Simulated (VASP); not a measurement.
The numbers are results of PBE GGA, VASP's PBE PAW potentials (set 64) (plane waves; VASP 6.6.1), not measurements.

Input for VASP

### INCAR
```
ALGO  =  Normal
EDIFF  =  1E-7
ENCUT  =  480
GGA  =  PE
ISIF  =  2
ISMEAR  =  0
LASPH  =  .True.
LCHARG  =  .False.
LMAXMIX  =  4
LREAL  =  .False.
LWAVE  =  .False.
NELM  =  100
PREC  =  Accurate
SIGMA  =  0.05
SYSTEM  =  CdI2
```

KPOINTS:
```
Automatic mesh
0
G
6 6 4
0 0 0
```

**POSCAR**
```
CdI2
1
    2.1651461853    -3.7501435046    -0.0000000000
    2.1651461853     3.7501435046     0.0000000000
    0.0000000000     0.0000000000     7.4081580340
Cd I
1 2
Direct
  0.0000000000   1.0000000000   0.0000000000
  0.3333330000   0.6666670000   0.2318990077
  0.6666670000   0.3333330000   0.7681009923
```

POTCAR, in this order: Cd I (PBE.64 set). Program: vasp_std.

What will the output report for the number of irreducible k-points (NKPTS), number of bands (NBANDS), largest plane-wave count, number of space-group operations, FFT grid (NGX, NGY, NGZ)?

```yaml
number of irreducible k-points (NKPTS): 24
number of bands (NBANDS): 17
largest_plane_wave_count: 2906
number_of_space_group_operations: 12
FFT grid (NGX, NGY, NGZ): 32 × 32 × 54
```

The compound is CdI2 in the 1T layered structure. It was relaxed first, which changed the volume by +13 %.
